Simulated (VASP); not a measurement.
VASP input:

### POSCAR
```
NaCl
1
    0.0000000000     2.8200000000     2.8200000000
    2.8200000000     0.0000000000     2.8200000000
    2.8200000000     2.8200000000     0.0000000000
Na Cl
1 1
Direct
  0.0000000000   0.0000000000   0.0000000000
  0.5000000000   0.5000000000   0.5000000000
```

### INCAR
```
SYSTEM = NaCl
PREC = Accurate
ENCUT = 400
EDIFF = 1E-6
NELM = 100
ALGO = Normal
LREAL = .FALSE.
LASPH = .TRUE.
ISMEAR = 0
SIGMA = 0.05
GGA = PE
LWAVE = .FALSE.
LCHARG = .FALSE.
ISIF = 2
```

KPOINTS:
```
Automatic mesh
0
Monkhorst-Pack
6 5 3
0 0 0
```

POTCAR, in this order: Na_pv Cl (PBE.64 set). Program: vasp_std.

The resulting files:

**standard output**
```
 POSCAR found type information on POSCAR NaCl
 POSCAR found :  2 types and       2 ions
 Reading from existing POTCAR
 Reading from existing POTCAR
 LDA part: xc-table for (Slater+PW92), standard interpolation

 -----------------------------------------------------------------------------
|                                                                             |
|           W    W    AA    RRRRR   N    N  II  N    N   GGGG   !!!           |
|           W    W   A  A   R    R  NN   N  II  NN   N  G    G  !!!           |
|           W    W  A    A  R    R  N N  N  II  N N  N  G       !!!           |
|           W WW W  AAAAAA  RRRRR   N  N N  II  N  N N  G  GGG   !            |
|           WW  WW  A    A  R   R   N   NN  II  N   NN  G    G                |
|           W    W  A    A  R    R  N    N  II  N    N   GGGG   !!!           |
|                                                                             |
|     Your reciprocal lattice and k-lattice belong to different lattice       |
|     classes:                                                                |
|                                                                             |
|        The reciprocal lattice is body-centered cubic,                       |
|        whereas your k-lattice is triclinic.                                 |
|                                                                             |
|     Results are often still useful ...                                      |
|                                                                             |
 -----------------------------------------------------------------------------

 POSCAR, INCAR and KPOINTS ok, starting setup
 WAVECAR not read
 entering main loop
       N       E                     dE             d eps       ncg     rms          rms(c)
DAV:   1     0.870406301441E+02    0.87041E+02   -0.64705E+03  1004   0.107E+03
DAV:   2     0.378770684056E+00   -0.86662E+02   -0.80773E+02  1111   0.255E+02
DAV:   3    -0.682749606442E+01   -0.72063E+01   -0.71701E+01  1176   0.771E+01
DAV:   4    -0.696757663474E+01   -0.14008E+00   -0.13997E+00  1149   0.119E+01
DAV:   5    -0.697085481050E+01   -0.32782E-02   -0.32780E-02  1273   0.175E+00    0.212E+00
DAV:   6    -0.677774419294E+01    0.19311E+00   -0.38534E-01  1134   0.417E+00    0.160E+00
DAV:   7    -0.676579719455E+01    0.11947E-01   -0.91372E-02  1212   0.203E+00    0.108E+00
DAV:   8    -0.677147421547E+01   -0.56770E-02   -0.95980E-03  1029   0.104E+00    0.242E-01
DAV:   9    -0.677142190517E+01    0.52310E-04   -0.19502E-04  1215   0.136E-01    0.130E-01
DAV:  10    -0.677156930593E+01   -0.14740E-03   -0.30257E-04  1044   0.158E-01    0.449E-02
DAV:  11    -0.677156298297E+01    0.63230E-05   -0.16735E-05  1176   0.427E-02    0.783E-03
DAV:  12    -0.677156347216E+01   -0.48918E-06   -0.11738E-06  1050   0.123E-02
   1 F= -.67715635E+01 E0= -.67715635E+01  d E =-.926760E-16
```

**OUTCAR**
```
------------------------ aborting loop because EDIFF is reached ----------------------------------------
  FORCE on cell =-STRESS in cart. coord.  units (eV):
  Direction    XX          YY          ZZ          XY          YZ          ZX
  --------------------------------------------------------------------------------------
  Total        0.1671433      0.1671433      0.1671433     -0.0000000     -0.0000000     -0.0000000
  in kB        5.9706590      5.9706590      5.9706590     -0.0000000     -0.0000000     -0.0000000
  external PRESSURE =       5.9706590 kB  Pullay stress =       0.0000000 kB
  volume of cell :       44.85
      direct lattice vectors                 reciprocal lattice vectors
     0.000000000  2.820000000  2.820000000    -0.177304965  0.177304965  0.177304965
     2.820000000  0.000000000  2.820000000     0.177304965 -0.177304965  0.177304965
     2.820000000  2.820000000  0.000000000     0.177304965  0.177304965 -0.177304965
  FREE ENERGIE OF THE ION-ELECTRON SYSTEM (eV)
  ---------------------------------------------------
  free  energy   TOTEN  =        -6.7715634722 eV

  energy  without entropy=       -6.7715634722  energy(sigma->0) =       -6.77156347
```
(Selected blocks of OUTCAR.)

Question: From input and log, find the fault in this run and mend it.

Answer: The cause: the mesh has unequal divisions along equivalent axes and breaks the lattice's symmetry. The run ends without an error. Against the sound run, the energy per atom (σ→0) rises by 0.002 eV/atom; the pressure rises by 0.03 GPa; the band gap read off the mesh points rises by 0.25 eV, because the Monkhorst-Pack mesh with an even division misses Γ, where both band edges lie; the bands themselves hardly change. To mend it, correct KPOINTS.
KPOINTS:
```
Automatic mesh
0
Gamma
6 6 6
0 0 0
```
The mended run (PBE GGA, plane waves, VASP's PBE PAW potentials (set 64)) converges, and its OSZICAR ends with
```
   1 F= -.67746105E+01 E0= -.67746105E+01  d E =-.131690E-13
```

The compound is NaCl in the rock salt structure. The cell was not relaxed at this level.
